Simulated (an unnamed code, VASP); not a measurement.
# AlN (P6_3mc) in two plane-wave programs

One calculation is typed for both programs; each brings its own data sets. How far apart do they land? Of the first pair: The structure shown is the start of the unnamed-code relaxation below; VASP solves that cell, so the two are compared at the walk's first step.

Main program and level: unnamed code; plane waves, with VASP 6.6.1 beside it; PBE.

### Step 1. The structure

The cell holds 192 atoms: 96 Al and 96 N. Its edges and angles: a = 12.521 Å, b = 12.521 Å, c = 15.054 Å, α = 90.0°, β = 90.0°, γ = 120.0°.

### Step 2. The unnamed code: relaxation, PBE

The unnamed code runs on its default PAW (the set named soft_2) files.

The two programs are compared at the cell with which this relaxation starts, whose forces are those of its first step.

Contents of input.yaml:

```yaml
crystal:
  lattice:
    - [12.5209048466, 0.0, 0.0]
    - [-6.2604524233, 10.8434216755, 0.0]
    - [0.0, 0.0, 15.0539412422]
  atoms:
    - { symbol: Al, position: [0.1666666667, 0.0833333333, 0.1657408159] }
    - { symbol: Al, position: [0.0833333333, 0.1666666667, 0.3324074825] }
    - { symbol: "N", position: [0.0833333333, 0.1666666667, 0.1262591841] }
    - { symbol: "N", position: [0.1666666667, 0.0833333333, 0.2929258508] }
    - { symbol: Al, position: [0.1666666667, 0.0833333333, 0.4990741492] }
    - { symbol: Al, position: [0.0833333333, 0.1666666667, 0.6657408159] }
    - { symbol: "N", position: [0.0833333333, 0.1666666667, 0.4595925175] }
    - { symbol: "N", position: [0.1666666667, 0.0833333333, 0.6262591841] }
    - { symbol: Al, position: [0.1666666667, 0.0833333333, 0.8324074825] }
    - { symbol: Al, position: [0.0833333333, 0.1666666667, 0.9990741492] }
    - { symbol: "N", position: [0.0833333333, 0.1666666667, 0.7929258508] }
    - { symbol: "N", position: [0.1666666667, 0.0833333333, 0.9595925175] }
    - { symbol: Al, position: [0.1666666667, 0.3333333333, 0.1657408159] }
    - { symbol: Al, position: [0.0833333333, 0.4166666667, 0.3324074825] }
    - { symbol: "N", position: [0.0833333333, 0.4166666667, 0.1262591841] }
    - { symbol: "N", position: [0.1666666667, 0.3333333333, 0.2929258508] }
    - { symbol: Al, position: [0.1666666667, 0.3333333333, 0.4990741492] }
    - { symbol: Al, position: [0.0833333333, 0.4166666667, 0.6657408159] }
    - { symbol: "N", position: [0.0833333333, 0.4166666667, 0.4595925175] }
    - { symbol: "N", position: [0.1666666667, 0.3333333333, 0.6262591841] }
    - { symbol: Al, position: [0.1666666667, 0.3333333333, 0.8324074825] }
    - { symbol: Al, position: [0.0833333333, 0.4166666667, 0.9990741492] }
    - { symbol: "N", position: [0.0833333333, 0.4166666667, 0.7929258508] }
    - { symbol: "N", position: [0.1666666667, 0.3333333333, 0.9595925175] }
    - { symbol: Al, position: [0.1666666667, 0.5833333333, 0.1657408159] }
    - { symbol: Al, position: [0.0833333333, 0.6666666667, 0.3324074825] }
    - { symbol: "N", position: [0.0833333333, 0.6666666667, 0.1262591841] }
    - { symbol: "N", position: [0.1666666667, 0.5833333333, 0.2929258508] }
    - { symbol: Al, position: [0.1666666667, 0.5833333333, 0.4990741492] }
    - { symbol: Al, position: [0.0833333333, 0.6666666667, 0.6657408159] }
    - { symbol: "N", position: [0.0833333333, 0.6666666667, 0.4595925175] }
    - { symbol: "N", position: [0.1666666667, 0.5833333333, 0.6262591841] }
    - { symbol: Al, position: [0.1666666667, 0.5833333333, 0.8324074825] }
    - { symbol: Al, position: [0.0833333333, 0.6666666667, 0.9990741492] }
    - { symbol: "N", position: [0.0833333333, 0.6666666667, 0.7929258508] }
    - { symbol: "N", position: [0.1666666667, 0.5833333333, 0.9595925175] }
    - { symbol: Al, position: [0.1666666667, 0.8333333333, 0.1657408159] }
    - { symbol: Al, position: [0.0833333333, 0.9166666667, 0.3324074825] }
    - { symbol: "N", position: [0.0833333333, 0.9166666667, 0.1262591841] }
    - { symbol: "N", position: [0.1666666667, 0.8333333333, 0.2929258508] }
    - { symbol: Al, position: [0.1666666667, 0.8333333333, 0.4990741492] }
    - { symbol: Al, position: [0.0833333333, 0.9166666667, 0.6657408159] }
    - { symbol: "N", position: [0.0833333333, 0.9166666667, 0.4595925175] }
    - { symbol: "N", position: [0.1666666667, 0.8333333333, 0.6262591841] }
    - { symbol: Al, position: [0.1666666667, 0.8333333333, 0.8324074825] }
    - { symbol: Al, position: [0.0833333333, 0.9166666667, 0.9990741492] }
    - { symbol: "N", position: [0.0833333333, 0.9166666667, 0.7929258508] }
    - { symbol: "N", position: [0.1666666667, 0.8333333333, 0.9595925175] }
    - { symbol: Al, position: [0.4166666667, 0.0833333333, 0.1657408159] }
    - { symbol: Al, position: [0.3333333333, 0.1666666667, 0.3324074825] }
    - { symbol: "N", position: [0.3333333333, 0.1666666667, 0.1262591841] }
    - { symbol: "N", position: [0.4166666667, 0.0833333333, 0.2929258508] }
    - { symbol: Al, position: [0.4166666667, 0.0833333333, 0.4990741492] }
    - { symbol: Al, position: [0.3333333333, 0.1666666667, 0.6657408159] }
    - { symbol: "N", position: [0.3333333333, 0.1666666667, 0.4595925175] }
    - { symbol: "N", position: [0.4166666667, 0.0833333333, 0.6262591841] }
    - { symbol: Al, position: [0.4166666667, 0.0833333333, 0.8324074825] }
    - { symbol: Al, position: [0.3333333333, 0.1666666667, 0.9990741492] }
    - { symbol: "N", position: [0.3333333333, 0.1666666667, 0.7929258508] }
    - { symbol: "N", position: [0.4166666667, 0.0833333333, 0.9595925175] }
    - { symbol: Al, position: [0.4166666667, 0.3333333333, 0.1657408159] }
    - { symbol: Al, position: [0.3333333333, 0.4166666667, 0.3324074825] }
    - { symbol: "N", position: [0.3333333333, 0.4166666667, 0.1262591841] }
    - { symbol: "N", position: [0.4166666667, 0.3333333333, 0.2929258508] }
[... 2 lines left out ...]
    - { symbol: Al, position: [0.3333333333, 0.4166666667, 0.6657408159] }
    - { symbol: "N", position: [0.3333333333, 0.4166666667, 0.4595925175] }
    - { symbol: "N", position: [0.4166666667, 0.3333333333, 0.6262591841] }
    - { symbol: Al, position: [0.4166666667, 0.3333333333, 0.8324074825] }
    - { symbol: Al, position: [0.3333333333, 0.4166666667, 0.9990741492] }
    - { symbol: "N", position: [0.3333333333, 0.4166666667, 0.7929258508] }
    - { symbol: "N", position: [0.4166666667, 0.3333333333, 0.9595925175] }
    - { symbol: Al, position: [0.4166666667, 0.5833333333, 0.1657408159] }
    - { symbol: Al, position: [0.3333333333, 0.6666666667, 0.3324074825] }
    - { symbol: "N", position: [0.3333333333, 0.6666666667, 0.1262591841] }
    - { symbol: "N", position: [0.4166666667, 0.5833333333, 0.2929258508] }
    - { symbol: Al, position: [0.4166666667, 0.5833333333, 0.4990741492] }
    - { symbol: Al, position: [0.3333333333, 0.6666666667, 0.6657408159] }
    - { symbol: "N", position: [0.3333333333, 0.6666666667, 0.4595925175] }
    - { symbol: "N", position: [0.4166666667, 0.5833333333, 0.6262591841] }
    - { symbol: Al, position: [0.4166666667, 0.5833333333, 0.8324074825] }
    - { symbol: Al, position: [0.3333333333, 0.6666666667, 0.9990741492] }
    - { symbol: "N", position: [0.3333333333, 0.6666666667, 0.7929258508] }
    - { symbol: "N", position: [0.4166666667, 0.5833333333, 0.9595925175] }
    - { symbol: Al, position: [0.4166666667, 0.8333333333, 0.1657408159] }
    - { symbol: Al, position: [0.3333333333, 0.9166666667, 0.3324074825] }
    - { symbol: "N", position: [0.3333333333, 0.9166666667, 0.1262591841] }
    - { symbol: "N", position: [0.4166666667, 0.8333333333, 0.2929258508] }
    - { symbol: Al, position: [0.4166666667, 0.8333333333, 0.4990741492] }
    - { symbol: Al, position: [0.3333333333, 0.9166666667, 0.6657408159] }
    - { symbol: "N", position: [0.3333333333, 0.9166666667, 0.4595925175] }
    - { symbol: "N", position: [0.4166666667, 0.8333333333, 0.6262591841] }
    - { symbol: Al, position: [0.4166666667, 0.8333333333, 0.8324074825] }
    - { symbol: Al, position: [0.3333333333, 0.9166666667, 0.9990741492] }
    - { symbol: "N", position: [0.3333333333, 0.9166666667, 0.7929258508] }
    - { symbol: "N", position: [0.4166666667, 0.8333333333, 0.9595925175] }
    - { symbol: Al, position: [0.6666666667, 0.0833333333, 0.1657408159] }
    - { symbol: Al, position: [0.5833333333, 0.1666666667, 0.3324074825] }
    - { symbol: "N", position: [0.5833333333, 0.1666666667, 0.1262591841] }
    - { symbol: "N", position: [0.6666666667, 0.0833333333, 0.2929258508] }
    - { symbol: Al, position: [0.6666666667, 0.0833333333, 0.4990741492] }
    - { symbol: Al, position: [0.5833333333, 0.1666666667, 0.6657408159] }
    - { symbol: "N", position: [0.5833333333, 0.1666666667, 0.4595925175] }
    - { symbol: "N", position: [0.6666666667, 0.0833333333, 0.6262591841] }
    - { symbol: Al, position: [0.6666666667, 0.0833333333, 0.8324074825] }
    - { symbol: Al, position: [0.5833333333, 0.1666666667, 0.9990741492] }
    - { symbol: "N", position: [0.5833333333, 0.1666666667, 0.7929258508] }
    - { symbol: "N", position: [0.6666666667, 0.0833333333, 0.9595925175] }
    - { symbol: Al, position: [0.6666666667, 0.3333333333, 0.1657408159] }
    - { symbol: Al, position: [0.5833333333, 0.4166666667, 0.3324074825] }
    - { symbol: "N", position: [0.5833333333, 0.4166666667, 0.1262591841] }
    - { symbol: "N", position: [0.6666666667, 0.3333333333, 0.2929258508] }
    - { symbol: Al, position: [0.6666666667, 0.3333333333, 0.4990741492] }
    - { symbol: Al, position: [0.5833333333, 0.4166666667, 0.6657408159] }
    - { symbol: "N", position: [0.5833333333, 0.4166666667, 0.4595925175] }
    - { symbol: "N", position: [0.6666666667, 0.3333333333, 0.6262591841] }
    - { symbol: Al, position: [0.6666666667, 0.3333333333, 0.8324074825] }
    - { symbol: Al, position: [0.5833333333, 0.4166666667, 0.9990741492] }
    - { symbol: "N", position: [0.5833333333, 0.4166666667, 0.7929258508] }
    - { symbol: "N", position: [0.6666666667, 0.3333333333, 0.9595925175] }
    - { symbol: Al, position: [0.6666666667, 0.5833333333, 0.1657408159] }
    - { symbol: Al, position: [0.5833333333, 0.6666666667, 0.3324074825] }
    - { symbol: "N", position: [0.5833333333, 0.6666666667, 0.1262591841] }
    - { symbol: "N", position: [0.6666666667, 0.5833333333, 0.2929258508] }
    - { symbol: Al, position: [0.6666666667, 0.5833333333, 0.4990741492] }
    - { symbol: Al, position: [0.5833333333, 0.6666666667, 0.6657408159] }
    - { symbol: "N", position: [0.5833333333, 0.6666666667, 0.4595925175] }
    - { symbol: "N", position: [0.6666666667, 0.5833333333, 0.6262591841] }
    - { symbol: Al, position: [0.6666666667, 0.5833333333, 0.8324074825] }
    - { symbol: Al, position: [0.5833333333, 0.6666666667, 0.9990741492] }
    - { symbol: "N", position: [0.5833333333, 0.6666666667, 0.7929258508] }
    - { symbol: "N", position: [0.6666666667, 0.5833333333, 0.9595925175] }
    - { symbol: Al, position: [0.6666666667, 0.8333333333, 0.1657408159] }
    - { symbol: Al, position: [0.5833333333, 0.9166666667, 0.3324074825] }
    - { symbol: "N", position: [0.5833333333, 0.9166666667, 0.1262591841] }
    - { symbol: "N", position: [0.6666666667, 0.8333333333, 0.2929258508] }
    - { symbol: Al, position: [0.6666666667, 0.8333333333, 0.4990741492] }
    - { symbol: Al, position: [0.5833333333, 0.9166666667, 0.6657408159] }
    - { symbol: "N", position: [0.5833333333, 0.9166666667, 0.4595925175] }
    - { symbol: "N", position: [0.6666666667, 0.8333333333, 0.6262591841] }
    - { symbol: Al, position: [0.6666666667, 0.8333333333, 0.8324074825] }
    - { symbol: Al, position: [0.5833333333, 0.9166666667, 0.9990741492] }
    - { symbol: "N", position: [0.5833333333, 0.9166666667, 0.7929258508] }
    - { symbol: "N", position: [0.6666666667, 0.8333333333, 0.9595925175] }
    - { symbol: Al, position: [0.9166666667, 0.0833333333, 0.1657408159] }
    - { symbol: Al, position: [0.8333333333, 0.1666666667, 0.3324074825] }
    - { symbol: "N", position: [0.8333333333, 0.1666666667, 0.1262591841] }
    - { symbol: "N", position: [0.9166666667, 0.0833333333, 0.2929258508] }
    - { symbol: Al, position: [0.9166666667, 0.0833333333, 0.4990741492] }
    - { symbol: Al, position: [0.8333333333, 0.1666666667, 0.6657408159] }
    - { symbol: "N", position: [0.8333333333, 0.1666666667, 0.4595925175] }
    - { symbol: "N", position: [0.9166666667, 0.0833333333, 0.6262591841] }
    - { symbol: Al, position: [0.9166666667, 0.0833333333, 0.8324074825] }
    - { symbol: Al, position: [0.8333333333, 0.1666666667, 0.9990741492] }
    - { symbol: "N", position: [0.8333333333, 0.1666666667, 0.7929258508] }
    - { symbol: "N", position: [0.9166666667, 0.0833333333, 0.9595925175] }
    - { symbol: Al, position: [0.9166666667, 0.3333333333, 0.1657408159] }
    - { symbol: Al, position: [0.8333333333, 0.4166666667, 0.3324074825] }
    - { symbol: "N", position: [0.8333333333, 0.4166666667, 0.1262591841] }
    - { symbol: "N", position: [0.9166666667, 0.3333333333, 0.2929258508] }
    - { symbol: Al, position: [0.9166666667, 0.3333333333, 0.4990741492] }
    - { symbol: Al, position: [0.8333333333, 0.4166666667, 0.6657408159] }
    - { symbol: "N", position: [0.8333333333, 0.4166666667, 0.4595925175] }
    - { symbol: "N", position: [0.9166666667, 0.3333333333, 0.6262591841] }
    - { symbol: Al, position: [0.9166666667, 0.3333333333, 0.8324074825] }
    - { symbol: Al, position: [0.8333333333, 0.4166666667, 0.9990741492] }
    - { symbol: "N", position: [0.8333333333, 0.4166666667, 0.7929258508] }
    - { symbol: "N", position: [0.9166666667, 0.3333333333, 0.9595925175] }
    - { symbol: Al, position: [0.9166666667, 0.5833333333, 0.1657408159] }
    - { symbol: Al, position: [0.8333333333, 0.6666666667, 0.3324074825] }
    - { symbol: "N", position: [0.8333333333, 0.6666666667, 0.1262591841] }
    - { symbol: "N", position: [0.9166666667, 0.5833333333, 0.2929258508] }
    - { symbol: Al, position: [0.9166666667, 0.5833333333, 0.4990741492] }
    - { symbol: Al, position: [0.8333333333, 0.6666666667, 0.6657408159] }
    - { symbol: "N", position: [0.8333333333, 0.6666666667, 0.4595925175] }
    - { symbol: "N", position: [0.9166666667, 0.5833333333, 0.6262591841] }
    - { symbol: Al, position: [0.9166666667, 0.5833333333, 0.8324074825] }
    - { symbol: Al, position: [0.8333333333, 0.6666666667, 0.9990741492] }
    - { symbol: "N", position: [0.8333333333, 0.6666666667, 0.7929258508] }
    - { symbol: "N", position: [0.9166666667, 0.5833333333, 0.9595925175] }
    - { symbol: Al, position: [0.9166666667, 0.8333333333, 0.1657408159] }
    - { symbol: Al, position: [0.8333333333, 0.9166666667, 0.3324074825] }
    - { symbol: "N", position: [0.8333333333, 0.9166666667, 0.1262591841] }
    - { symbol: "N", position: [0.9166666667, 0.8333333333, 0.2929258508] }
    - { symbol: Al, position: [0.9166666667, 0.8333333333, 0.4990741492] }
    - { symbol: Al, position: [0.8333333333, 0.9166666667, 0.6657408159] }
    - { symbol: "N", position: [0.8333333333, 0.9166666667, 0.4595925175] }
    - { symbol: "N", position: [0.9166666667, 0.8333333333, 0.6262591841] }
    - { symbol: Al, position: [0.9166666667, 0.8333333333, 0.8324074825] }
    - { symbol: Al, position: [0.8333333333, 0.9166666667, 0.9990741492] }
    - { symbol: "N", position: [0.8333333333, 0.9166666667, 0.7929258508] }
    - { symbol: "N", position: [0.9166666667, 0.8333333333, 0.9595925175] }
basis:
  ecutwfc: 420
  xc_grid: 2
hamiltonian:
  xc: pbe
kpoints:
  mp_grid: { grid: [1, 1, 1] }
scf:
  occupations: { method: fermi_dirac, width: 0.01 }
  max_iter: 80
output:
  forces: true
relax:
  f_tol: 0.01
  max_steps: 120
  random_displacement: { amplitude: 0.08, seed: 57 }
checkpoint:
  write: "../pristine.rattled.run"
  compress: false
  write_wavefunctions: false
  write_every: 100000
```

Started as:

```console
dft run input.yaml --threads 4 --pin off --max-ram 18841MiB --backend cpu --events-out ev --progress --plain --runs-dir out
```

Numbers of over 12 decimals in the logs are rounded to 6 here.

Output:

```text
Engine: dft, aarch64-unknown-linux-gnu
Pseudopotentials: kind: paw
Pseudopotential: Al, paw, valence charge 3, recommended cutoff 420 eV (normal), Al.paw
Pseudopotential: N, paw, valence charge 5, recommended cutoff 420 eV (normal), N.paw
Functional definition: PBE
  parameter kappa = 0.804
  parameter beta = 0.066725
  exchange = pbe_x(kappa = kappa, mu = beta*pi^2/3)
  correlation = pbe_c(beta = beta)
Crystal: 192 atoms, lattice volume = 2043.865 Å³
Basis set: ecut = 420 eV, 39903 PW (Γ), exchange–correlation on 180×180×216 points (8 copies of the dense FFT grid, shifted against one another)
Bands: 576, of which v1, the nominal top of the filled ones, is band 384 counted from 1 (383 counted from 0)
Symmetry: 1 space group operations
k-points: 1
Non-local potential: Al, projectors of the file, l = 0: 2, l = 1: 2, l = 2: 1
Non-local potential: N, projectors of the file, l = 0: 2, l = 1: 2, l = 2: 1
PAW form: soft (Blöchl's): semilocal exchange-correlation on the pseudo side does not see the compensation charge
PAW one-centre angular grid: Al, 110 points (default); XC on 64 Gauss nodes
PAW one-centre angular grid: N, 110 points (default); XC on 64 Gauss nodes
Initial density: superposition of atomic densities (neutral atoms: chi_scale 0, normalization atom), corrected by the library's trained network
Initial wavefunctions: pseudopotential atomic-orbital guess
Functional: x = pbe(κ = 0.804, μ = 0.219515), c = pbe(β = 0.066725)
SCF iter   1: F=—  HF=-88714.484788 eV  |F-HF|=—  |Δ(HF+E_count)|=         —  Δρ=1.32e-3  dr2=6.14e-2  ethr=1.77e-3  ⟨swp⟩=6.0  Hψ=2627  notcnv=0  defer=69
preconditioner: auto → Resta (q_TF=auto, 2.318 Å⁻¹)  ε∞=4.1  [insulator: Δε(μ)=3.731 eV  Ē_g=12.917 eV  σ=0.010 eV  W_gap=1.00  n_scr=436 (ndim 8)  ℏωp=22.8 eV  f_vac=0.000  D(μ)=0.00/eV (n_scr^D=0)  ε∞_Penn≈4.1]
SCF iter   2: F=—  HF=-88714.472000 eV  |F-HF|=—  |Δ(HF+E_count)|=   1.28e-2  Δρ=6.34e-4  dr2=1.96e-2  ethr=7.99e-6  ⟨swp⟩=2.0  Hψ=1054  notcnv=0  defer=185
SCF iter   3: F=—  HF=-88714.472845 eV  |F-HF|=—  |Δ(HF+E_count)|=   8.45e-4  Δρ=1.66e-4  dr2=1.87e-3  ethr=2.55e-6  ⟨swp⟩=2.0  Hψ=586  notcnv=0  defer=185
SCF iter   4: F=—  HF=-88714.470341 eV  |F-HF|=—  |Δ(HF+E_count)|=   2.50e-3  Δρ=6.58e-5  dr2=1.55e-4  ethr=2.43e-7  ⟨swp⟩=3.0  Hψ=650  notcnv=0  defer=185
SCF iter   5: F=—  HF=-88714.470314 eV  |F-HF|=—  |Δ(HF+E_count)|=   2.69e-5  Δρ=1.39e-5  dr2=6.42e-6  ethr=2.02e-8  ⟨swp⟩=2.0  Hψ=615  notcnv=0  defer=185
SCF iter   6: F=-88714.470313 eV  HF=-88714.470313 eV  |F-HF|=3.67e-7  |Δ(HF+E_count)|=   7.85e-7  Δρ=4.93e-6  dr2=6.67e-7  ethr=3.26e-10  ⟨swp⟩=3.0  Hψ=1348  notcnv=0
SCF 1 converged in 6 iterations: F = -88714.470313 eV  dr2 = 6.67e-7
[...]
relax step   1: F+E_penalty+E_count = -88714.47031263 eV  Δ(F+E_penalty+E_count) = +0.000e0 eV  max|allowed force component| = 3.995e0 eV/Å  Δτ_max = 0.0000 Å  (6 SCF iters, dr2 threshold 2.50e-6 eV, accepted)
[...]
SCF 2 converged in 6 iterations: F = -88723.166176 eV  dr2 = 3.50e-6
[...]
relax step   2: F+E_penalty+E_count = -88723.16617609 eV  Δ(F+E_penalty+E_count) = -8.696e0 eV  max|allowed force component| = 1.899e0 eV/Å  Δτ_max = 0.0785 Å  (6 SCF iters, dr2 threshold 1.00e-4 eV, accepted)
[...]
- { symbol: Al, position: [0.333082, 0.916321, 0.332611] }
    - { symbol: N, position: [0.333084, 0.916321, 0.126543] }
    - { symbol: N, position: [0.416417, 0.832988, 0.293210] }
    - { symbol: Al, position: [0.416418, 0.832988, 0.499279] }
    - { symbol: Al, position: [0.333089, 0.916321, 0.665947] }
    - { symbol: N, position: [0.333084, 0.916321, 0.459878] }
    - { symbol: N, position: [0.416421, 0.832988, 0.626544] }
    - { symbol: Al, position: [0.416422, 0.832987, 0.832613] }
    - { symbol: Al, position: [0.333085, 0.916320, 0.999278] }
    - { symbol: N, position: [0.333089, 0.916321, 0.793212] }
    - { symbol: N, position: [0.416420, 0.832988, 0.959877] }
    - { symbol: Al, position: [0.666417, 0.082990, 0.165945] }
    - { symbol: Al, position: [0.583084, 0.166324, 0.332613] }
    - { symbol: N, position: [0.583084, 0.166324, 0.126545] }
    - { symbol: N, position: [0.666418, 0.082990, 0.293210] }
    - { symbol: Al, position: [0.666418, 0.082989, 0.499277] }
    - { symbol: Al, position: [0.583088, 0.166321, 0.665946] }
    - { symbol: N, position: [0.583084, 0.166323, 0.459877] }
    - { symbol: N, position: [0.666420, 0.082987, 0.626542] }
    - { symbol: Al, position: [0.666423, 0.082989, 0.832611] }
    - { symbol: Al, position: [0.583089, 0.166324, 0.999282] }
    - { symbol: N, position: [0.583088, 0.166322, 0.793210] }
    - { symbol: N, position: [0.666419, 0.082988, 0.959875] }
    - { symbol: Al, position: [0.666417, 0.332990, 0.165950] }
    - { symbol: Al, position: [0.583085, 0.416323, 0.332618] }
    - { symbol: N, position: [0.583083, 0.416321, 0.126547] }
    - { symbol: N, position: [0.666417, 0.332990, 0.293213] }
    - { symbol: Al, position: [0.666418, 0.332989, 0.499284] }
[...]
- { symbol: Al, position: [0.833085, 0.916322, 0.332614] }
[...]
- { symbol: N, position: [0.916416, 0.832989, 0.293211] }
    - { symbol: Al, position: [0.916420, 0.832988, 0.499286] }
    - { symbol: Al, position: [0.833088, 0.916320, 0.665947] }
    - { symbol: N, position: [0.833087, 0.916320, 0.459881] }
    - { symbol: N, position: [0.916422, 0.832986, 0.626550] }
    - { symbol: Al, position: [0.916421, 0.832989, 0.832614] }
    - { symbol: Al, position: [0.833087, 0.916323, 0.999280] }
    - { symbol: N, position: [0.833089, 0.916321, 0.793210] }
    - { symbol: N, position: [0.916418, 0.832988, 0.959879] }
```

Run time: 2.1 min. Hardware: 4 threads of Arm Neoverse V2, shared host; peak memory 3.1 GiB.

(Part 1 of 2 ends here.)

[Lines on the potential files, build, host, timing and source positions are cut from VASP's logs without a mark.]

[Logs are printed without paths, hosts, clocks, repeated set-up lines and the standing remarks that a program may print on its own settings, such as how far it seeks lower states.]

[Hosts, paths, dates, database ids (printed as entryN), source tags and the programs' standing remarks are cut or masked in the printed files.]

[VASP runs that did not converge can be left out without a line of their own.]
